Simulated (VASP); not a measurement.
Computed with PBE GGA, VASP's PBE PAW potentials (set 64) (plane waves; VASP 6.6.1).

The input files of a VASP run:

### INCAR
```
! general
SYSTEM =MnSi
PREC   =Accurate
ENCUT  =300
LREAL  =.FALSE.
LASPH  =.TRUE.

! electronic loop
EDIFF  =1E-6
NELM   =100
ALGO   =Normal
LMAXMIX=4

! smearing
ISMEAR =0
SIGMA  =0.8

! functional
GGA    =PE

! spin
ISPIN  =2

! ions
ISIF   =2

! output
LWAVE  =.FALSE.
LCHARG =.FALSE.
LORBIT =11
```

KPOINTS:
```
Regular mesh
0
G
8 8 8
```

File POSCAR:
```
MnSi
4.484250
  1.0000000000   0.0000000000   0.0000000000
  0.0000000000   1.0000000000   0.0000000000
  0.0000000000   0.0000000000   1.0000000000
Mn Si
4 4
Cartesian
  0.3635400000   0.1364600000   0.8635400000
  0.1364600000   0.8635400000   0.3635400000
  0.8635400000   0.3635400000   0.1364600000
  0.6364600000   0.6364600000   0.6364600000
  0.6542200000   0.8457800000   0.1542200000
  0.8457800000   0.1542200000   0.6542200000
  0.1542200000   0.6542200000   0.8457800000
  0.3457800000   0.3457800000   0.3457800000
```

POTCAR, in this order: Mn_pv Si (PBE.64 set). Program: vasp_std. The INCAR's line for the spin-polarised start is left out here.

What VASP printed:

**OSZICAR**
```
       N       E                     dE             d eps       ncg     rms          rms(c)
DAV:   1     0.627496768662E+03    0.62750E+03   -0.26680E+04  9424   0.119E+03
DAV:   2    -0.198919659038E+02   -0.64739E+03   -0.61370E+03  8696   0.400E+02
DAV:   3    -0.649494192749E+02   -0.45057E+02   -0.43601E+02  9776   0.118E+02
DAV:   4    -0.660113883338E+02   -0.10620E+01   -0.10569E+01 10080   0.177E+01
DAV:   5    -0.660294306848E+02   -0.18042E-01   -0.18038E-01  9784   0.246E+00    0.433E+01
DAV:   6    -0.679731955205E+02   -0.19438E+01   -0.96837E+01  9760   0.738E+01    0.265E+01
DAV:   7    -0.625991643974E+02    0.53740E+01   -0.40085E+01  9336   0.488E+01    0.103E+01
DAV:   8    -0.624152779797E+02    0.18389E+00   -0.23360E+00  9832   0.897E+00    0.347E+00
DAV:   9    -0.624253683201E+02   -0.10090E-01   -0.22963E-01 10256   0.293E+00    0.165E+00
DAV:  10    -0.624449392525E+02   -0.19571E-01   -0.32472E-02  9800   0.981E-01    0.118E+00
DAV:  11    -0.624645781423E+02   -0.19639E-01   -0.26701E-02 10168   0.988E-01    0.692E-01
DAV:  12    -0.624732472230E+02   -0.86691E-02   -0.13865E-02 10536   0.750E-01    0.401E-01
DAV:  13    -0.624778285916E+02   -0.45814E-02   -0.80997E-03 10744   0.499E-01    0.303E-01
DAV:  14    -0.624808061171E+02   -0.29775E-02   -0.85064E-03  9960   0.576E-01    0.185E-01
DAV:  15    -0.624819915083E+02   -0.11854E-02   -0.64599E-03 10296   0.494E-01    0.854E-02
DAV:  16    -0.624823870499E+02   -0.39554E-03   -0.51931E-04  8880   0.131E-01    0.582E-02
DAV:  17    -0.624824591460E+02   -0.72096E-04   -0.22251E-04 10336   0.970E-02    0.401E-02
DAV:  18    -0.624824840948E+02   -0.24949E-04   -0.83274E-05 10504   0.498E-02    0.275E-02
DAV:  19    -0.624824924058E+02   -0.83110E-05   -0.38363E-05  9568   0.405E-02    0.688E-03
DAV:  20    -0.624824952133E+02   -0.28075E-05   -0.29515E-06  7640   0.101E-02    0.687E-03
DAV:  21    -0.624824954064E+02   -0.19306E-06   -0.17895E-07  4424   0.308E-03
   1 F= -.62482495E+02 E0= -.61294679E+02  d E =-.237563E+01  mag=     0.0003
```

OUTCAR:
```
------------------------ aborting loop because EDIFF is reached ----------------------------------------
  FORCE on cell =-STRESS in cart. coord.  units (eV):
  Direction    XX          YY          ZZ          XY          YZ          ZX
  --------------------------------------------------------------------------------------
  Total        2.4338907      2.4338907      2.4338907     -0.0000000      0.0000000      0.0000000
  in kB       43.2456283     43.2456283     43.2456283     -0.0000000      0.0000000      0.0000000
  external PRESSURE =      43.2456283 kB  Pullay stress =       0.0000000 kB
  volume of cell :       90.17
      direct lattice vectors                 reciprocal lattice vectors
     4.484250000  0.000000000  0.000000000     0.223002732  0.000000000  0.000000000
     0.000000000  4.484250000  0.000000000     0.000000000  0.223002732  0.000000000
     0.000000000  0.000000000  4.484250000     0.000000000  0.000000000  0.223002732
 POSITION                                       TOTAL-FORCE (eV/Angst)
 -----------------------------------------------------------------------------------
      1.63020      0.61192      3.87233        -0.128082      0.128082     -0.128082
      0.61192      3.87233      1.63020         0.128082     -0.128082     -0.128082
      3.87233      1.63020      0.61192        -0.128082     -0.128082      0.128082
      2.85405      2.85405      2.85405         0.128082      0.128082      0.128082
      2.93369      3.79269      0.69156         0.061961     -0.061961      0.061961
      3.79269      0.69156      2.93369        -0.061961      0.061961      0.061961
      0.69156      2.93369      3.79269         0.061961      0.061961     -0.061961
      1.55056      1.55056      1.55056        -0.061961     -0.061961     -0.061961
 -----------------------------------------------------------------------------------
    total drift:                               -0.000002     -0.000005      0.000000
  FREE ENERGIE OF THE ION-ELECTRON SYSTEM (eV)
  ---------------------------------------------------
  free  energy   TOTEN  =       -62.4824954064 eV

  energy  without entropy=      -60.1068635898  energy(sigma->0) =      -61.29467950

 total charge

# of ion       s       p       d       tot
------------------------------------------
    1        0.342   6.402   5.313  12.058
    2        0.342   6.402   5.313  12.058
    3        0.342   6.402   5.313  12.058
    4        0.342   6.402   5.313  12.058
    5        0.745   0.925   0.000   1.670
    6        0.745   0.925   0.000   1.670
    7        0.745   0.925   0.000   1.670
    8        0.745   0.925   0.000   1.670
--------------------------------------------------
tot          4.348  29.308  21.254  54.910

 magnetization (x)

# of ion       s       p       d       tot
------------------------------------------
    1        0.000   0.000   0.000   0.000
    2        0.000   0.000   0.000   0.000
    3        0.000   0.000   0.000   0.000
    4        0.000   0.000   0.000   0.000
    5       -0.000  -0.000   0.000  -0.000
    6       -0.000  -0.000   0.000  -0.000
    7       -0.000  -0.000   0.000  -0.000
    8       -0.000  -0.000   0.000  -0.000
--------------------------------------------------
tot         -0.000  -0.000   0.002   0.002
```
(Selected blocks of OUTCAR.)

At this cut-off the stress carries a Pulay error, which pulls relaxed volumes low. The run has a spin-polarised start. The moments fell to zero. Other spin orders were not tried in this run. MnSi is a weak itinerant magnet, and a smearing of 0.8 eV is far too wide to judge its moment, so the non-magnetic result, with its energy, forces and stress, should not be taken for the ground state's.

The structure comes from a computed database's MnSi entry; how it stands against other phases isn't given here. The cell was not relaxed at this level. The run is one of a series of settings (SIGMA = 0.8 against the base run), some of them coarse on purpose.
